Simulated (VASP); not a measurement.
# C₂H₂S: convergence, self-consistent run

C₂H₂S, molecule in box, 5 atoms in the cell. PBE; PAW potentials C, S, H (PBE set). VASP 6.6.1. The cell is changed on purpose: last atom moved by 0.04 Å along z.

Wanted: energy within 10 meV/atom; forces within 0.05 eV/Å.

What the run is for: forces.

Caution: the series after EDIFF ran at its loose choice, so their scatter is partly unfinished convergence.

POSCAR:
```
H2C2S
1.0
   14.0000000000      0.0000000000      0.0000000000
    0.0000000000     11.0000000000      0.0000000000
    0.0000000000      0.0000000000     10.0000000000
C S H
2 1 2
Direct
    0.4309035700      0.4394681800      0.5059700000
    0.5164392900      0.4502227300      0.5083900000
    0.6363107100      0.4525954500      0.5141200000
    0.3551892900      0.4311590900      0.5036000000
    0.6466678600      0.5726590900      0.4966800000
```

The series start from Plane-wave cutoff (eV): 520; Precision mode (PREC): Accurate; Electronic threshold (eV): 1e-6; Bands in all (NBANDS): 21; Aspherical gradient terms in the spheres (LASPH): yes; Projection operators (LREAL): Auto, ROPT -0.00025; Electronic algorithm: ALGO=Normal; Placing of the Fermi level (EFERMI): EFERMI=MIDGAP; Support grid and gradient cutoff: ADDGRID=False GGA_COMPAT=False; Density mixing: defaults. Each series keeps the choices made before it, and each single choice may use up half of a tolerance.

## Plane-wave cutoff (eV)

| Plane-wave cutoff (eV) | Energy less reference (meV/atom) | Forces, largest deviation (eV/Å) | SCF iterations | Time (s) |
|---|---|---|---|---|
| 400 | 3 | 0.040 | 28 | 62 |
| 460 | 3 | 0.017 | 28 | 92 |
| 520 | 3 | 0.011 | 28 | 112 |
| 600 | 2 | 0.008 | 28 | 115 |
| 720 (reference) | 0 | 0.000 | 28 | 157 |

Chosen: 460, the loosest value from which every tighter one stays within half of the tolerance.

## Precision mode (PREC)

| Precision mode (PREC) | Energy less reference (meV/atom) | Forces, largest deviation (eV/Å) | SCF iterations | Time (s) |
|---|---|---|---|---|
| Low | 0 | 0.007 | 28 | 16 |
| Normal | 0 | 0.004 | 28 | 31 |
| Accurate (reference) | 0 | 0.000 | 28 | 92 |

Chosen: Low.

## Electronic threshold (eV)

| Electronic threshold (eV) | Energy less reference (meV/atom) | Forces, largest deviation (eV/Å) | SCF iterations | Time (s) |
|---|---|---|---|---|
| 0.001 | 2 | 0.049 | 14 | 7.7 |
| 0.0001 | 0 | 0.001 | 24 | 13 |
| 1e-5 | 0 | 0.001 | 27 | 15 |
| 1e-6 | 0 | 0.000 | 28 | 16 |
| 1e-7 | 0 | 0.000 | 33 | 19 |
| 1e-8 (reference) | 0 | 0.000 | 36 | 22 |

Chosen: 0.0001.

## Bands in all (NBANDS)

| Bands in all (NBANDS) | Energy less reference (meV/atom) | Forces, largest deviation (eV/Å) | SCF iterations | Time (s) |
|---|---|---|---|---|
| 9 | 0 | 0.001 | 24 | 8.0 |
| 10 | 0 | 0.001 | 24 | 9.5 |
| 12 | 2 | 0.047 | 15 | 6.7 |
| 14 | 0 | 0.001 | 25 | 11 |
| 21 | 0 | 0.001 | 24 | 13 |
| 34 (reference) | 0 | 0.000 | 23 | 19 |

Chosen: 14.

All of these runs have EDIFF = 0.0001, as chosen above, so part of the differences may be unfinished self-consistency or another electronic state.

## Aspherical gradient terms in the spheres (LASPH)

| Aspherical gradient terms in the spheres (LASPH) | Energy less reference (meV/atom) | Forces, largest deviation (eV/Å) | SCF iterations | Time (s) |
|---|---|---|---|---|
| yes | 0 | 0.000 | 25 | 11 |
| no | 4 | 0.066 | 24 | 10 |

Chosen: yes; no other choice that stays within half of the tolerance saves 30 % of the time.

## Projection operators (LREAL)

| Projection operators (LREAL) | Energy less reference (meV/atom) | Forces, largest deviation (eV/Å) | SCF iterations | Time (s) |
|---|---|---|---|---|
| Auto, ROPT -0.005 | 1 | 0.216 | 25 | 12 |
| Auto, ROPT -0.002 | 1 | 0.052 | 25 | 11 |
| Auto, ROPT -0.001 | 0 | 0.044 | 25 | 11 |
| Auto, ROPT -0.0005 | 0 | 0.005 | 25 | 11 |
| Auto, ROPT -0.00025 | 0 | 0.004 | 25 | 11 |
| Auto, ROPT -0.0001 | 0 | 0.001 | 25 | 11 |
| False (reference) | 0 | 0.000 | 25 | 11 |

Chosen: Auto, ROPT -0.0005.

## Electronic algorithm

| Electronic algorithm | Energy less reference (meV/atom) | Forces, largest deviation (eV/Å) | SCF iterations | Time (s) |
|---|---|---|---|---|
| ALGO=Normal | 0 | 0.000 | 25 | 11 |
| ALGO=Fast | 0 | 0.002 | 23 | 10 |
| ALGO=VeryFast | 0 | 0.008 | 25 | 11 |
| ALGO=All ISEARCH=1 | 0 | 0.008 | 17 | 8.0 |
| ALGO=All ISEARCH=0 | 0 | 0.008 | 17 | 7.9 |
| ALGO=Damped TIME=0.4 | 0 | 0.011 | 22 | 9.3 |
| ALGO=Damped TIME=0.1 | 0 | 0.021 | 38 | 13 |

Chosen: ALGO=Normal.

## Placing of the Fermi level (EFERMI)

| Placing of the Fermi level (EFERMI) | Energy less reference (meV/atom) | Forces, largest deviation (eV/Å) | SCF iterations | Time (s) |
|---|---|---|---|---|
| EFERMI=MIDGAP | 0 | 0.000 | 25 | 11 |
| EFERMI=LEGACY | 0 | 0.000 | 25 | 12 |

Chosen: EFERMI=MIDGAP.

## Support grid and gradient cutoff

| Support grid and gradient cutoff | Energy less reference (meV/atom) | Forces, largest deviation (eV/Å) | SCF iterations | Time (s) |
|---|---|---|---|---|
| ADDGRID=False GGA_COMPAT=False | 0 | 0.000 | 25 | 11 |
| ADDGRID=True GGA_COMPAT=False | 2 | 0.055 | 15 | 8.4 |
| ADDGRID=False GGA_COMPAT=True | 0 | 0.000 | 24 | 10 |

Chosen: ADDGRID=False GGA_COMPAT=False.

## Density mixing

| Density mixing | Energy less reference (meV/atom) | Forces, largest deviation (eV/Å) | SCF iterations | Time (s) |
|---|---|---|---|---|
| defaults | 0 | 0.000 | 25 | 11 |
| AMIN=0.01 | 0 | 0.001 | 24 | 10 |
| AMIX=0.2 AMIN=0.01 | 0 | 0.002 | 25 | 11 |
| BMIX=3.0 AMIN=0.01 | 1 | 0.011 | 29 | 14 |
| AMIX=0.1 BMIX=0.0001 | 0 | 0.069 | 20 | 9.0 |
| MAXMIX=-10 | 0 | 0.002 | 24 | 16 |
| AMIX=0.4 IMIX=1 | 0 | 0.003 | 47 | 24 |

Chosen: defaults.

All of these runs have EDIFF = 0.0001, as chosen above, so part of the differences may be unfinished self-consistency or another electronic state.

## All choices together

| Input | Energy less reference (meV/atom) | Forces, largest deviation (eV/Å) | Time (s) |
|---|---|---|---|
| the program's defaults (naive) | 7 | 0.075 | 17 |
| chosen settings | 2 | 0.021 | 11 |
| reference settings throughout | 0 | 0.000 | 228 |

The tolerance is met.

## The input

INCAR:
```
SYSTEM = H2C2S
GGA      = PE             ! functional
ISMEAR   = 0              ! smearing method
SIGMA    = 0.03           ! smearing width, eV
LWAVE    = .False.        ! write WAVECAR
LCHARG   = .False.        ! write CHGCAR
ISIF     = 0              ! what is computed and relaxed
PREC     = Low            ! precision mode
LASPH    = .True.         ! aspherical terms in the spheres
LREAL    = Auto         
ALGO     = Normal         ! electronic algorithm
EDIFF    = 1E-4           ! SCF threshold, eV
NELM     = 120            ! most SCF steps
GGA_COMPAT= .False.      
ENCUT    = 460            ! plane-wave cutoff, eV
EFERMI   = MIDGAP       
NELMDL   = -8           
NBANDS   = 14             ! bands
ROPT     = -0.0005 -0.0005 -0.0005
ADDGRID  = .False.       
```

KPOINTS:
```
k-points
0
Gamma
  1 1 1
```

Commands:
```
cat potpaw_PBE.64/C/POTCAR potpaw_PBE.64/S/POTCAR potpaw_PBE.64/H/POTCAR > POTCAR
mpirun -np 1 vasp_gam > vasp.out
```

The chosen input took VASP 6.6.1 11 s on 1 core (Intel Xeon 6975P-C (Granite Rapids)), a shared host.

## An input that fails: mixing far too strong

The electronic loop stops at its limit of 63 steps.

Changes against the starting input:
```
- NELM = 120
+ NELM = 63
+ IMIX = 1
+ AMIX = 2.0
+ BMIX = 0.0001
```
